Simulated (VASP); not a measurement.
Output of a VASP run:

OSZICAR:
```
       N       E                     dE             d eps       ncg     rms          rms(c)
DAV:   1    -0.543022222929E+01   -0.54302E+01   -0.60199E-06   240   0.706E-03    0.101E-03
DAV:   2    -0.543022194949E+01    0.27980E-06   -0.76290E-07   280   0.267E-03    0.518E-04
DAV:   3    -0.543022187965E+01    0.69842E-07   -0.10260E-07   240   0.141E-03    0.255E-04
DAV:   4    -0.543022185087E+01    0.28777E-07   -0.31252E-08   240   0.730E-04
   1 F= -.54302219E+01 E0= -.54293135E+01  d E =-.272505E-02
```

File OUTCAR:
```
------------------------ aborting loop because EDIFF is reached ----------------------------------------
  FORCE on cell =-STRESS in cart. coord.  units (eV):
  Direction    XX          YY          ZZ          XY          YZ          ZX
  --------------------------------------------------------------------------------------
  Total       -1.6256199     -1.6256205      0.0042616      0.0000000     -0.0000000      0.0000000
  in kB      -11.6965118    -11.6965156      0.0306623      0.0000000     -0.0000000      0.0000000
  external PRESSURE =      -7.7874551 kB  Pullay stress =       0.0000000 kB
  volume of cell :      222.68
      direct lattice vectors                 reciprocal lattice vectors
     3.210294666  0.000000000  0.000000000     0.311497885  0.179843359  0.000000000
    -1.605147333  2.780197188  0.000000000     0.000000000  0.359686717  0.000000000
     0.000000000  0.000000000 24.948976686     0.000000000  0.000000000  0.040081804
 POSITION                                       TOTAL-FORCE (eV/Angst)
 -----------------------------------------------------------------------------------
      1.60515      0.92673      8.49133         0.000000      0.000000      0.003941
      1.60515      0.92673     13.80733         0.000000      0.000000      0.013094
     -0.00000      1.85347     11.14164        -0.000000      0.000000     -0.013094
     -0.00000      1.85347     16.45765         0.000000     -0.000000     -0.003941
 -----------------------------------------------------------------------------------
    total drift:                                0.000000     -0.000000      0.000000
  FREE ENERGIE OF THE ION-ELECTRON SYSTEM (eV)
  ---------------------------------------------------
  free  energy   TOTEN  =        -5.4302218509 eV

  energy  without entropy=       -5.4274967992  energy(sigma->0) =       -5.42931350

 total charge

# of ion       s       p       d       tot
------------------------------------------
    1        0.216   0.107   0.007   0.330
    2        0.210   0.120   0.010   0.341
    3        0.210   0.120   0.010   0.341
    4        0.216   0.107   0.007   0.330
--------------------------------------------------
tot          0.852   0.453   0.035   1.341
```
(Selected blocks of OUTCAR.)

**POSCAR**
```
Mg(001) slab
1
    3.2102946657     0.0000000000     0.0000000000
   -1.6051473329     2.7801971881     0.0000000000
    0.0000000000     0.0000000000    24.9489766862
Mg
4
Direct
  0.6666670000   0.3333330000   0.3403476723
  0.6666670000   0.3333330000   0.5534228108
  0.3333330000   0.6666670000   0.4465771892
  0.3333330000   0.6666670000   0.6596523277
```

Task: Reconstruct the remaining input files.

Result: One answer among several that fit: the input of the run itself, PBE GGA, plane waves, VASP's PBE PAW potentials (set 64).

INCAR:
```
ALGO = Normal
DIPOL = 0.5 0.5 0.5
EDIFF = 1E-6
ENCUT = 400
GGA = PE
IDIPOL = 3
ISMEAR = 1
LASPH = .True.
LCHARG = .False.
LDIPOL = .True.
LORBIT = 11
LREAL = .False.
LVHAR = .True.
LWAVE = .False.
NELM = 100
NELMIN = 4
PREC = Normal
SIGMA = 0.1
SYSTEM = Mg(001) slab
```

### KPOINTS
```
Regular mesh
0
G
  10 10 1
0 0 0
```

POTCAR, in this order: Mg (PBE.64 set). Program: vasp_std. Read from the step before: WAVECAR.

The cell is a thin slab with vacuum, built from Mg (hcp): (001) face.
